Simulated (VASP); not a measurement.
# YSb (F-43m) in VASP: further runs, part 2 of 2

VASP 6.6.1. The steps go on from the part before.

## 5. Single point, r2SCAN

Contents of POSCAR:

```
YSb
1.0
    0.0000000000      3.4682596666      3.4682596666
    3.4682596666      0.0000000000      3.4682596666
    3.4682596666      3.4682596666      0.0000000000
Y Sb
1 1
Direct
    0.0000000000      0.0000000000      0.0000000000
    0.2500000000      0.2500000000      0.2500000000
```

Contents of INCAR.step1:

```
PREC = Accurate
ENCUT = 550
ISMEAR = 0
SIGMA = 0.01
LREAL = F
LASPH = T
NELM = 120
NBANDS = 15
GGA = PE
ALGO = Normal
EDIFF = 1E-5
LWAVE = T
LCHARG = F
GGA_COMPAT = F
```

Contents of INCAR.step2:

```
PREC = Accurate
ENCUT = 550
EDIFF = 1E-6
ISMEAR = 0
SIGMA = 0.01
LREAL = F
LASPH = T
NELM = 120
ALGO = Normal
ISIF = 2
LWAVE = F
LCHARG = T
METAGGA = R2SCAN
LMIXTAU = T
LELF = T
LVHAR = T
NBANDS = 15
ISTART = 1
GGA_COMPAT = F
```

Contents of KPOINTS:

```
regular mesh
0
Gamma
  6 6 6
```

Potentials or basis: VASP PAW PBE potentials, release 64 (Y_sv, Sb).

Started as:

```
cat potpaw_PBE.64/Y_sv/POTCAR potpaw_PBE.64/Sb/POTCAR > POTCAR
cp INCAR.step1 INCAR
mpirun -np 1 vasp_std > vasp.out
cp INCAR.step2 INCAR
mpirun -np 1 vasp_std > vasp.out
```

OUTCAR:

```text
PREC = Accurate
   ENCUT = 550
   EDIFF = 1E-6
   ISMEAR = 0
   LREAL = F
   LASPH = T
   NELM = 120
   ISIF = 2
   METAGGA = R2SCAN
   ISTART = 1

 ion  position               nearest neighbor table
   1  0.000  0.000  0.000-   2 3.00   2 3.00   2 3.00   2 3.00
   2  0.250  0.250  0.250-   1 3.00   1 3.00   1 3.00   1 3.00

  LATTYP: Found a face centered cubic cell.
 ALAT       =     6.9365193332

  Lattice vectors:

 A1 = (   0.0000000000,   3.4682596666,   3.4682596666)
 A2 = (   3.4682596666,   0.0000000000,   3.4682596666)
 A3 = (   3.4682596666,   3.4682596666,   0.0000000000)

Analysis of symmetry for initial positions (statically):
=====================================================================
 Subroutine PRICEL returns:
 Original cell was already a primitive cell.

 Routine SETGRP: Setting up the symmetry group for a
 face centered cubic supercell.

 Subroutine GETGRP returns: Found 24 space group operations
 (whereof 24 operations were pure point group operations)
 out of a pool of 48 trial point group operations.

The static configuration has the point symmetry T_d .

Analysis of symmetry for dynamics (positions and initial velocities):
=====================================================================
 Subroutine PRICEL returns:
 Original cell was already a primitive cell.

 Routine SETGRP: Setting up the symmetry group for a
 face centered cubic supercell.

 Subroutine GETGRP returns: Found 24 space group operations
 (whereof 24 operations were pure point group operations)
 out of a pool of 48 trial point group operations.

The dynamic configuration has the point symmetry T_d .

 Subroutine INISYM returns: Found 24 space group operations
 (whereof 24 operations are pure point group operations),
 and found     1 'primitive' translations

----------------------------------------------------------------------------------------

                                     Primitive cell

  volume of cell :      83.4382

  direct lattice vectors                    reciprocal lattice vectors
     0.000000000  3.468259667  3.468259667    -0.144164523  0.144164523  0.144164523
     3.468259667  0.000000000  3.468259667     0.144164523 -0.144164523  0.144164523
     3.468259667  3.468259667  0.000000000     0.144164523  0.144164523 -0.144164523

  length of vectors
     4.904859858  4.904859858  4.904859858     0.249700278  0.249700278  0.249700278

  position of ions in fractional coordinates (direct lattice)
     0.000000000  0.000000000  0.000000000
     0.250000000  0.250000000  0.250000000

  ion indices of the primitive-cell ions
   primitive index   ion index
                 1           1
                 2           2

----------------------------------------------------------------------------------------

 KPOINTS: regular mesh

Automatic generation of k-mesh.
 Grid dimensions read from file:
 generate k-points for:    6    6    6

 Generating k-lattice:

[... 21 lines left out ...]
  0.500000  0.000000  0.000000      4.000000
  0.166667  0.166667  0.000000      6.000000
  0.333333  0.166667  0.000000     24.000000
[... 8 lines left out ...]
 -0.333333  0.333333  0.166667     24.000000
 -0.333333  0.500000  0.166667     12.000000
   k-points           NKPTS =     16   k-points in BZ     NKDIM =     16   number of bands    NBANDS=     15
   number of dos      NEDOS =    301   number of ions     NIONS =      2
   total plane-waves  NPLWV =  64000
   dimension x,y,z NGX =    40 NGY =   40 NGZ =   40
   dimension x,y,z NGXF=    80 NGYF=   80 NGZF=   80
   ions per type =               1   1
   NGX,Y,Z   is equivalent  to a cutoff of  13.56, 13.56, 13.56 a.u.
   NGXF,Y,Z  is equivalent  to a cutoff of  27.12, 27.12, 27.12 a.u.
 SYSTEM =  unknown system
   PREC   = accura    normal or accurate (medium, high low for compatibility)
   ISTART =      1    job   : 0-new  1-cont  2-samecut
   ICHARG =      0    charge: 1-file 2-atom 10-const
   ISPIN  =      1    spin polarized calculation?
   LNONCOLLINEAR =      F non collinear calculations
   LSORBIT =      F    spin-orbit coupling
   LASPH  =      T    aspherical Exc in radial PAW
   ENCUT  =  550.0 eV  40.42 Ry    6.36 a.u.   9.38  9.38  9.38*2*pi/ulx,y,z
   NELM   =    120;   NELMIN=  2; NELMDL=  0     # of ELM steps
   EDIFF  = 0.1E-05   stopping-criterion for ELM
   LREAL  =      F    real-space projection
   EDIFFG = 0.1E-04   stopping-criterion for IOM
   NSW    =      0    number of steps for IOM
   IBRION =     -1    ionic relax: 0-MD 1-quasi-New 2-CG
   NFREE  =      0    steps in history (QN), initial steepest desc. (CG)
   ISIF   =      2    stress and relaxation
   ISYM   =      2    0-nonsym 1-usesym 2-fastsym
   POTIM  = 0.5000    time-step for ionic-motion
   TEBEG  =    0.0;   TEEND  =   0.0 temperature during run
   PSTRESS=    0.0 pullay stress
   NELECT =      16.0000    total number of electrons
   NUPDOWN=      -1.0000    fix difference up-down
   EMIN   =  10.00;   EMAX   =-10.00  energy-range for DOS
   EFERMI =   0.00;   METHOD = LEGACY
   ISMEAR =     0;   SIGMA  =   0.01  broadening in eV -4-tet -1-fermi 0-gaus
   EFERMI_NEDOS =   21; number of points for ismear=-14 and -15
   IALGO  =     38    algorithm
   IMIX   =      4    mixing-type and parameters
     AMIX     =   0.40;   BMIX     =  1.00
     AMIX_MAG =   1.60;   BMIX_MAG =  1.00
  volume/ion in A,a.u.               =      41.72       281.53
  Fermi-wavevector in a.u.,A,eV,Ry     =   0.944046  1.783989 12.125827  0.891223
  Thomas-Fermi vector in A             =   2.071813
   LORBIT       =      0    0 simple, 1 ext, 2 COOP (PROOUT), +10 PAW based schemes
   METAGGA = R2SCAN    functional components
   LHFCALC =     F    Hartree Fock is set to
   AEXX    =    0.0000 exact exchange contribution
   IVDW    =     0    specifies the selected vdW correction
   LEPSILON=     F    determine dielectric tensor
   LRPA    =     F    only Hartree local field effects (RPA)
 non-spin polarized calculation
 Gauss-broadening in eV      SIGMA  =   0.01
  energy-cutoff  :      550.00
  volume of cell :       83.44
 maximum number of plane-waves:      2457
 NGX is ok and might be reduce to    40
   NGX = 19   NGY = 19   NGZ = 19

 number of electron      16.0000000 magnetization

 Free energy of the ion-electron system (eV)
  ---------------------------------------------------
  ext. energy  EPLUGINS =         0.00000000
  ---------------------------------------------------
  free energy    TOTEN  =       -47.68899219 eV

  energy without entropy =      -47.68899219  energy(sigma->0) =      -47.68899219

 E-fermi :   1.6251     XC(G=0):  -8.3835

 val. band max:        1.4860875790   @ k =   0.5000   0.5000   0.0000
 cond. band min:       3.2262989541   @ k =   0.5000   0.5000   0.0000
 fundamental gap:      1.7402113751
 Fermi energy:         1.6251037486

 k-point     1 :       0.0000    0.0000    0.0000
  band No.  band energies     occupation
      1     -42.2950      2.00000
      2     -21.5926      2.00000
      3     -21.5926      2.00000
      4     -21.5926      2.00000
      5      -6.6591      2.00000
      6       0.9823      2.00000
      7       0.9823      2.00000
      8       0.9823      2.00000
      9       4.6720      0.00000
     10       4.6720      0.00000
     11       4.8768      0.00000
     12       8.1013      0.00000
     13       8.1013      0.00000
     14       8.1013      0.00000
[... 257 lines left out ...]
      2     -21.6258      2.00000
      3     -21.6080      2.00000
      4     -21.6049      2.00000
      5      -5.9024      2.00000
      6       0.0136      2.00000
      7       0.8790      2.00000
      8       1.4249      2.00000
      9       3.2984      0.00000
     10       4.5422      0.00000
     11       5.1688      0.00000
     12       5.5697      0.00000
     13       6.2502      0.00000
     14       9.1738      0.00000
     15       9.7619      0.00000

------------------------ aborting loop because EDIFF is reached ----------------------------------------

  FORCE on cell =-STRESS in cart. coord.  units (eV):
  Direction    XX          YY          ZZ          XY          YZ          ZX
  --------------------------------------------------------------------------------------
  -------------------------------------------------------------------------------------
  Total        0.0151500      0.0151500      0.0151500      0.0000000      0.0000000     -0.0000000
  in kB        0.2909095      0.2909095      0.2909095      0.0000000      0.0000000     -0.0000000
  external PRESSURE =       0.2909095 kB  Pullay stress =       0.0000000 kB

 VOLUME and BASIS-vectors are now :
 -----------------------------------------------------------------------------
  energy-cutoff  :      550.00
  volume of cell :       83.44
      direct lattice vectors                 reciprocal lattice vectors
     0.000000000  3.468259667  3.468259667    -0.144164523  0.144164523  0.144164523
     3.468259667  0.000000000  3.468259667     0.144164523 -0.144164523  0.144164523
     3.468259667  3.468259667  0.000000000     0.144164523  0.144164523 -0.144164523

 POSITION                                       TOTAL-FORCE (eV/Angst)
 -----------------------------------------------------------------------------------
      0.00000      0.00000      0.00000        -0.000000     -0.000000     -0.000000
      1.73413      1.73413      1.73413         0.000000      0.000000      0.000000
 -----------------------------------------------------------------------------------
    total drift:                                0.000000      0.000000      0.000000

  FREE ENERGIE OF THE ION-ELECTRON SYSTEM (eV)
  ---------------------------------------------------
  free  energy   TOTEN  =       -47.6889921862 eV

  energy  without entropy=      -47.6889921862  energy(sigma->0) =      -47.68899219
```

OUTCAR.step1:

```text
PREC = Accurate
   ENCUT = 550
   ISMEAR = 0
   LREAL = F
   LASPH = T
[... 498 lines left out ...]
 -----------------------------------------------------------------------------------
      0.00000      0.00000      0.00000        -0.000000     -0.000000     -0.000000
      1.73413      1.73413      1.73413         0.000000      0.000000      0.000000
 -----------------------------------------------------------------------------------
    total drift:                                0.000000      0.000000      0.000000

  FREE ENERGIE OF THE ION-ELECTRON SYSTEM (eV)
  ---------------------------------------------------
  free  energy   TOTEN  =       -11.8294924108 eV

  energy  without entropy=      -11.8294924108  energy(sigma->0) =      -11.82949241
```

OSZICAR.step1:

```text
N       E                     dE             d eps       ncg     rms          rms(c)
DAV:   1     0.557643093263E+02    0.55764E+02   -0.67896E+03   480   0.945E+02
DAV:   2    -0.928838366574E+01   -0.65053E+02   -0.60284E+02   648   0.188E+02
DAV:   3    -0.128063075432E+02   -0.35179E+01   -0.34730E+01   736   0.341E+01
DAV:   4    -0.129638386408E+02   -0.15753E+00   -0.15733E+00   687   0.723E+00
DAV:   5    -0.129663895900E+02   -0.25509E-02   -0.25508E-02   683   0.841E-01    0.218E+01
DAV:   6    -0.118894386360E+02    0.10770E+01   -0.15662E+00   571   0.605E+00    0.164E+01
DAV:   7    -0.118527198941E+02    0.36719E-01   -0.92109E-01   657   0.469E+00    0.482E+00
DAV:   8    -0.118355758834E+02    0.17144E-01   -0.28149E-01   550   0.291E+00    0.720E-01
DAV:   9    -0.118295352265E+02    0.60407E-02   -0.17332E-02   529   0.846E-01    0.255E-01
DAV:  10    -0.118293973296E+02    0.13790E-03   -0.41250E-03   635   0.346E-01    0.242E-01
DAV:  11    -0.118294990288E+02   -0.10170E-03   -0.48887E-04   537   0.174E-01    0.114E-01
DAV:  12    -0.118294924108E+02    0.66180E-05   -0.28445E-05   678   0.335E-02
   1 F= -.11829492E+02 E0= -.11829492E+02  d E =-.332580E-28
```

Wall time 2 min (1 thread of Intel Xeon 8481C, shared host); peak memory 0.28 GiB.

What came out:

* Free energy: -47.6890 eV
* Pressure: 0.0 GPa
* Band gap on the k mesh: 1.74 eV

Caveat: the structure was generated, so it needn't be the stable form of YSb; the PAW data sets were made with another functional, which shifts forces and pressure a little; spin-orbit coupling is left out, which moves the levels of the heavy elements. A k mesh can miss the band edges.

## 6. Summary

```csv
level,potentials or basis,cutoff (eV),smearing,gap on the mesh (eV),pressure (GPa)
r2SCAN,"VASP PAW PBE potentials, release 64 (Y_sv, Sb)",550,fermi-dirac 0.02 eV,1.74,0.0
PBE,"VASP PAW PBE potentials, release 64 (Y_sv, Sb)",500,fermi-dirac 0.02 eV,1.45,0.3
LDA,"VASP PAW LDA potentials, release 64 (Y_sv, Sb)",500,gaussian 0.01 eV,1.36,-2.3
r2SCAN,"VASP PAW PBE potentials, release 64 (Y_sv, Sb)",550,gaussian 0.01 eV,1.74,0.0
```

Alike in all rows: task single point; no spin polarisation; cell a = 4.905 Å, angles 60.0°, 2 atoms; k mesh 6 × 6 × 6.

Caveats: the structure was generated, so it needn't be the stable form of YSb; spin-orbit coupling is left out, which moves the levels of the heavy elements; the PAW data sets were made with another functional, which shifts forces and pressure a little (at least some runs).

Absolute energies hang on the potentials; compare differences alone.
